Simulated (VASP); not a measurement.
Given:

```
CELL_PARAMETERS angstrom
      4.67156     0.00000     0.00000
     -2.33578     4.04569     0.00000
      0.00000     0.00000     7.64051
ATOMIC_POSITIONS crystal
  Cd 0.33333 0.66667 0.00001
  Cd 0.66667 0.33333 0.50001
  Te 0.33333 0.66667 0.37499
  Te 0.66667 0.33333 0.87499
```

These are PBE GGA, VASP's PBE PAW potentials (set 64) (plane waves; VASP) values and carry that method's errors. Numerical set-up: 400 eV cut-off, 6×6×4 Γ-centred mesh, tetrahedra with Blöchl corrections, potentials Cd Te.

Estimate the energy per atom (σ→0).

energy per atom (σ→0): -2.400 eV/atom

The absolute energy has meaning only against runs of the same code, potentials and settings.

The structure was generated: CdTe was put into the wurtzite type (P6_3mc), which need not be its known phase. It was relaxed first.
